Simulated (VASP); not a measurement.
# BaP2Os2 (P1) in VASP: single point with r2SCAN

Aim: the single point of BaP2Os2 with r2SCAN.

Program: VASP 6.6.1. These are calculated values, not measurements. Logs are shortened: lines on timing, memory, paths and dates and some standing lists are left out, and cuts for length are marked.

## 1. The cell of the first run

The typed cell holds 5 atoms: a = 3.930 Å, b = 3.905 Å, c = 6.836 Å, α = 73.97°, β = 74.33°, γ = 90.35°.

## 2. Single point, r2SCAN

File POSCAR:

```
BaP2Os2
1.0
   -0.0121240000      3.9299070000      0.0329640000
    3.9048290000     -0.0121240000      0.0164610000
    1.9196850000      1.9054880000     -6.2780700000
Os Ba P
2 1 2
Direct
    0.8100050000      0.2550530000      0.4909390000
    0.2699210000      0.7600620000      0.4929330000
    0.0527650000      0.9897770000      0.9676040000
    0.3423100000      0.3435700000      0.3057270000
    0.6202500000      0.6408780000      0.6841230000
```

File INCAR.step1:

```
PREC     = Accurate       # precision mode
ENCUT    = 660            # plane-wave cutoff, eV
ISMEAR   = -1             # smearing method
SIGMA    = 0.1            # smearing width, eV
LREAL    = F              # projectors in reciprocal space
LASPH    = T              # aspherical terms in the spheres
NELM     = 120            # most SCF steps
NBANDS   = 26             # bands
GGA      = PE             # functional
ALGO     = Normal         # electronic algorithm
EDIFF    = 1E-5           # SCF threshold, eV
LWAVE    = T              # write WAVECAR
LCHARG   = F              # write CHGCAR
GGA_COMPAT= F
```

File INCAR.step2:

```
PREC     = Accurate       # precision mode
ENCUT    = 660            # plane-wave cutoff, eV
EDIFF    = 1E-6           # SCF threshold, eV
ISMEAR   = -1             # smearing method
SIGMA    = 0.1            # smearing width, eV
LREAL    = F              # projectors in reciprocal space
LASPH    = T              # aspherical terms in the spheres
NELM     = 120            # most SCF steps
ALGO     = Normal         # electronic algorithm
ISIF     = 2              # what is computed and relaxed
LWAVE    = F              # write WAVECAR
LCHARG   = T              # write CHGCAR
METAGGA  = R2SCAN         # meta-GGA
LMIXTAU  = T            
LELF     = T              # ELF
LVHAR    = T            
NBANDS   = 26             # bands
ISTART   = 1            
GGA_COMPAT= F
```

File KPOINTS:

```
Automatic mesh
0
Gamma
  5 5 3
  0 0 0.5
```

Potentials or basis: VASP PAW PBE potentials, release 64 (Os, Ba_sv, P).

Command:

```console
> cat potpaw_PBE.64/Os/POTCAR potpaw_PBE.64/Ba_sv/POTCAR potpaw_PBE.64/P/POTCAR > POTCAR
> cp INCAR.step1 INCAR
> mpirun -np 1 vasp_std > vasp.out
> cp INCAR.step2 INCAR
> mpirun -np 1 vasp_std > vasp.out
```

OUTCAR:

```text
PREC = Accurate
   ENCUT = 660
   EDIFF = 1E-6
   ISMEAR = -1
   LREAL = F
   LASPH = T
   NELM = 120
   ISIF = 2
   METAGGA = R2SCAN
   ISTART = 1

 ion  position               nearest neighbor table
   1  0.810  0.255  0.491-   4 2.10   5 2.27   5 2.40   4 2.47   2 2.65   2 2.67   2 2.86   2 2.91
                             3 3.53   3 3.66   3 3.79   3 3.87
   2  0.270  0.760  0.493-   5 2.11   4 2.26   4 2.31   5 2.51   1 2.65   1 2.67   1 2.86   1 2.91
                             3 3.49   3 3.66   3 3.78   3 3.92
   3  0.053  0.990  0.968-   5 3.12   5 3.17   4 3.35   5 3.42   4 3.42   2 3.49   5 3.50   1 3.53
                             4 3.57   4 3.66   2 3.66   1 3.66   2 3.78   1 3.79   1 3.87   2 3.92
   4  0.342  0.344  0.306-   1 2.10   2 2.26   2 2.31   1 2.47   3 3.35   3 3.42   3 3.57   3 3.66

   5  0.620  0.641  0.684-   2 2.11   1 2.27   1 2.40   2 2.51   3 3.12   3 3.17   3 3.42   3 3.50

  LATTYP: Found a triclinic cell.
 ALAT       =     3.9300639493
 B/A-ratio  =     1.4140211834
 C/A-ratio  =     2.6257632980
 COS(alpha) =     0.0014972888
 COS(beta)  =     0.5574795085
 COS(gamma) =     0.7115273964

  Lattice vectors:

 A1 = (   0.0121240000,  -3.9299070000,  -0.0329640000)
 A2 = (   3.9169530000,  -3.9420310000,  -0.0165030000)
 A3 = (  -5.8123900000,  -5.8232710000,   6.2286450000)

Analysis of symmetry for initial positions (statically):
=====================================================================
 Subroutine PRICEL returns:
 Original cell was already a primitive cell.

 Routine SETGRP: Setting up the symmetry group for a
 triclinic supercell.

 Subroutine GETGRP returns: Found  1 space group operations
 (whereof  1 operations were pure point group operations)
 out of a pool of  2 trial point group operations.

The static configuration has the point symmetry C_1 .

Analysis of symmetry for dynamics (positions and initial velocities):
=====================================================================
 Subroutine PRICEL returns:
 Original cell was already a primitive cell.

 Routine SETGRP: Setting up the symmetry group for a
 triclinic supercell.

 Subroutine GETGRP returns: Found  1 space group operations
 (whereof  1 operations were pure point group operations)
 out of a pool of  2 trial point group operations.

The dynamic configuration has the point symmetry C_1 .

 Subroutine INISYM returns: Found  1 space group operations
 (whereof  1 operations are pure point group operations),
 and found     1 'primitive' translations

----------------------------------------------------------------------------------------

                                     Primitive cell

  volume of cell :      96.7105

  direct lattice vectors                    reciprocal lattice vectors
    -0.012124000  3.929907000  0.032964000     0.000462712  0.253813011  0.077177526
     3.904829000 -0.012124000  0.016461000     0.255763719  0.000132714  0.078246764
     1.919685000  1.905488000 -6.278070000     0.000673038  0.001333033 -0.158674226

  length of vectors
     3.930063949  3.904882517  6.835951868     0.265287823  0.267465239  0.158681253

  position of ions in fractional coordinates (direct lattice)
     0.810005000  0.255053000  0.490939000
     0.269921000  0.760062000  0.492933000
     0.052765000  0.989777000  0.967604000
     0.342310000  0.343570000  0.305727000
     0.620250000  0.640878000  0.684123000

  ion indices of the primitive-cell ions
   primitive index   ion index
                 1           1
                 2           2
                 3           3
                 4           4
                 5           5

----------------------------------------------------------------------------------------

 KPOINTS: Automatic mesh

Automatic generation of k-mesh.
 Grid dimensions read from file:
 generate k-points for:    5    5    3

 Generating k-lattice:

  Cartesian coordinates                     Fractional coordinates (reciprocal lattice)
     0.000092542  0.050762602  0.015435505     0.200000000  0.000000000  0.000000000
     0.051152744  0.000026543  0.015649353    -0.000000000  0.200000000  0.000000000
     0.000224346  0.000444344 -0.052891409     0.000000000 -0.000000000  0.333333333

  Length of vectors
     0.053057565  0.053493048  0.052893751

  Shift w.r.t. Gamma in fractional coordinates (k-lattice)
     0.000000000  0.000000000  0.500000000

 Subroutine IBZKPT returns following result:
 ===========================================

 Found     38 irreducible k-points:

 Following reciprocal coordinates:
            Coordinates               Weight
 -0.000000 -0.000000  0.166667      2.000000
  0.200000 -0.000000  0.166667      2.000000
  0.400000  0.000000  0.166667      2.000000
 -0.400000  0.000000  0.166667      2.000000
 -0.200000  0.000000  0.166667      2.000000
 -0.000000  0.200000  0.166667      2.000000
[... 16 lines left out ...]
  0.400000 -0.200000  0.166667      2.000000
 -0.400000 -0.200000  0.166667      2.000000
 [... further k-points ...]
   k-points           NKPTS =     38   k-points in BZ     NKDIM =     38   number of bands    NBANDS=     26
   number of dos      NEDOS =    301   number of ions     NIONS =      5
   total plane-waves  NPLWV =  77760
   dimension x,y,z NGX =    36 NGY =   36 NGZ =   60
   dimension x,y,z NGXF=    72 NGYF=   72 NGZF=  120
   ions per type =               2   1   2
   NGX,Y,Z   is equivalent  to a cutoff of  15.23, 15.33, 14.59 a.u.
   NGXF,Y,Z  is equivalent  to a cutoff of  30.46, 30.65, 29.18 a.u.
 SYSTEM =  unknown system
   PREC   = accura    normal or accurate (medium, high low for compatibility)
   ISTART =      1    job   : 0-new  1-cont  2-samecut
   ICHARG =      0    charge: 1-file 2-atom 10-const
   ISPIN  =      1    spin polarized calculation?
   LNONCOLLINEAR =      F non collinear calculations
   LSORBIT =      F    spin-orbit coupling
   LASPH  =      T    aspherical Exc in radial PAW
   ENCUT  =  660.0 eV  48.51 Ry    6.96 a.u.   8.23  8.18 14.32*2*pi/ulx,y,z
   NELM   =    120;   NELMIN=  2; NELMDL=  0     # of ELM steps
   EDIFF  = 0.1E-05   stopping-criterion for ELM
   LREAL  =      F    real-space projection
   EDIFFG = 0.1E-04   stopping-criterion for IOM
   NSW    =      0    number of steps for IOM
   IBRION =     -1    ionic relax: 0-MD 1-quasi-New 2-CG
   NFREE  =      0    steps in history (QN), initial steepest desc. (CG)
   ISIF   =      2    stress and relaxation
   ISYM   =      2    0-nonsym 1-usesym 2-fastsym
   POTIM  = 0.5000    time-step for ionic-motion
   TEBEG  =    0.0;   TEEND  =   0.0 temperature during run
   PSTRESS=    0.0 pullay stress
   NELECT =      36.0000    total number of electrons
   NUPDOWN=      -1.0000    fix difference up-down
   EMIN   =  10.00;   EMAX   =-10.00  energy-range for DOS
   EFERMI =   0.00;   METHOD = LEGACY
   ISMEAR =    -1;   SIGMA  =   0.10  broadening in eV -4-tet -1-fermi 0-gaus
   EFERMI_NEDOS =   21; number of points for ismear=-14 and -15
   IALGO  =     38    algorithm
   IMIX   =      4    mixing-type and parameters
     AMIX     =   0.40;   BMIX     =  1.00
     AMIX_MAG =   1.60;   BMIX_MAG =  1.00
  volume/ion in A,a.u.               =      19.34       130.53
  Fermi-wavevector in a.u.,A,eV,Ry     =   1.177654  2.225444 18.869501  1.386869
  Thomas-Fermi vector in A             =   2.313997
   LORBIT       =      0    0 simple, 1 ext, 2 COOP (PROOUT), +10 PAW based schemes
   METAGGA = R2SCAN    functional components
   LHFCALC =     F    Hartree Fock is set to
   AEXX    =    0.0000 exact exchange contribution
   IVDW    =     0    specifies the selected vdW correction
   LEPSILON=     F    determine dielectric tensor
   LRPA    =     F    only Hartree local field effects (RPA)
 non-spin polarized calculation
  energy-cutoff  :      660.00
  volume of cell :       96.71
 maximum number of plane-waves:      3741
 NGX is ok and might be reduce to    36
   NGX = 17   NGY = 17   NGZ = 29

 number of electron      36.0000000 magnetization

 Free energy of the ion-electron system (eV)
  ---------------------------------------------------
  ext. energy  EPLUGINS =         0.00000000
  ---------------------------------------------------
  free energy    TOTEN  =      -153.01822122 eV

  energy without entropy =     -152.96251976  energy(sigma->0) =     -152.99037049

 E-fermi :   6.7852     XC(G=0): -11.7517

 val. band max:        6.7303693641   @ k =   0.0000  -0.2000   0.1667
 cond. band min:       6.8315979463   @ k =  -0.0000   0.2000   0.5000
 fundamental gap:      0.1012285822
 Fermi energy:         6.7852020282

 k-point     1 :      -0.0000   -0.0000    0.1667
  band No.  band energies     occupation
      1     -22.4181      2.00000
      2      -7.8862      2.00000
      3      -7.0510      2.00000
      4      -6.9737      2.00000
      5      -6.7951      2.00000
      6      -5.2066      2.00000
[... 18 lines left out ...]
     25      11.7235      0.00000
     26      12.2760      0.00000

 k-point     2 :       0.2000   -0.0000    0.1667
  band No.  band energies     occupation
      1     -22.3933      2.00000
      2      -7.6820      2.00000
      3      -7.4124      2.00000
      4      -6.9411      2.00000
      5      -6.5401      2.00000
      6      -5.1265      2.00000
[... 18 lines left out ...]
     25      11.6845      0.00000
     26      12.3063      0.00000

 k-point     3 :       0.4000    0.0000    0.1667
  band No.  band energies     occupation
      1     -22.3521      2.00000
      2      -8.0408      2.00000
      3      -7.2758      2.00000
      4      -6.8838      2.00000
      5      -5.7383      2.00000
      6      -5.2916      2.00000
[... 572 lines left out ...]
 k-point    23 :       0.4000   -0.2000    0.1667
  band No.  band energies     occupation
      1     -22.3266      2.00000
      2      -7.9114      2.00000
      3      -7.2500      2.00000
      4      -7.1898      2.00000
      5      -5.5396      2.00000
      6      -5.1909      2.00000
[... 18 lines left out ...]
     25      11.7169      0.00000
     26      12.2571      0.00000

 k-point    24 :      -0.4000   -0.2000    0.1667
  band No.  band energies     occupation
      1     -22.3262      2.00000
      2      -7.8797      2.00000
      3      -7.2995      2.00000
      4      -7.2046      2.00000
      5      -5.6701      2.00000
      6      -5.0463      2.00000
[... 18 lines left out ...]
     25      12.2638      0.00000
     26      12.5099      0.00000

 [... further k-points ...]

------------------------ aborting loop because EDIFF is reached ----------------------------------------

  FORCE on cell =-STRESS in cart. coord.  units (eV):
  Direction    XX          YY          ZZ          XY          YZ          ZX
  --------------------------------------------------------------------------------------
  -------------------------------------------------------------------------------------
  Total        9.9588419     13.4931071      6.0072034     -0.4117719      0.1367270     -0.7990175
  in kB      164.9854615    223.5366850     99.5197262     -6.8217152      2.2651199    -13.2371086
  external PRESSURE =     162.6806242 kB  Pullay stress =       0.0000000 kB

 VOLUME and BASIS-vectors are now :
 -----------------------------------------------------------------------------
  energy-cutoff  :      660.00
  volume of cell :       96.71
      direct lattice vectors                 reciprocal lattice vectors
    -0.012124000  3.929907000  0.032964000     0.000462712  0.253813011  0.077177526
     3.904829000 -0.012124000  0.016461000     0.255763719  0.000132714  0.078246764
     1.919685000  1.905488000 -6.278070000     0.000673038  0.001333033 -0.158674226

 POSITION                                       TOTAL-FORCE (eV/Angst)
 -----------------------------------------------------------------------------------
      1.92857      4.11563     -3.05125        -0.734834     -5.347159     -1.313082
      3.91092      1.99083     -3.07326        -0.686432     -1.883788      1.370671
      5.72177      2.03912     -6.05665         0.184509     -0.476816     -0.832145
      1.92433      1.92364     -1.90244         0.390401      3.700727      2.164553
      3.80830      3.73334     -4.26398         0.846356      4.007036     -1.389996
 -----------------------------------------------------------------------------------
    total drift:                               -0.000192     -0.000188      0.000011

  FREE ENERGIE OF THE ION-ELECTRON SYSTEM (eV)
  ---------------------------------------------------
  free  energy   TOTEN  =      -153.0182212155 eV

  energy  without entropy=     -152.9625197604  energy(sigma->0) =     -152.99037049
```

It took 8.1 min on 1 thread of Intel Xeon (Emerald Rapids), shared host; peak memory 0.38 GiB.

Results:

* Free energy: -153.0182 eV
* Pressure: 16.3 GPa
* Largest force: 5.555 eV/Å
* Band gap on the k mesh: zero (bands 18 and 19 overlap by 0.88 eV)

Forces in eV/Å, atoms in the order of the input:
```
Os  -0.735 -5.347 -1.313
Os  -0.686 -1.884  1.371
Ba   0.185 -0.477 -0.832
P    0.390  3.701  2.165
P    0.846  4.007 -1.390
```

Levels at points of the mesh, in eV from the Fermi level:
```
           k point  band 14  band 15  band 16  band 17  band 18  band 19  band 20  band 21  band 22  band 23
(0.00, 0.00, 0.50)    -1.97    -0.76     0.06     0.30     0.51     0.99     1.78     2.86     3.32     3.63
```

Caveat: the stress differs along the axes, from 10 to 22 GPa; the PAW data sets were made with another functional, which shifts forces and pressure a little; spin-orbit coupling is left out, which moves the levels of the heavy elements.

The gap in the log of VASP goes by the Fermi energy; the results here count the filled bands.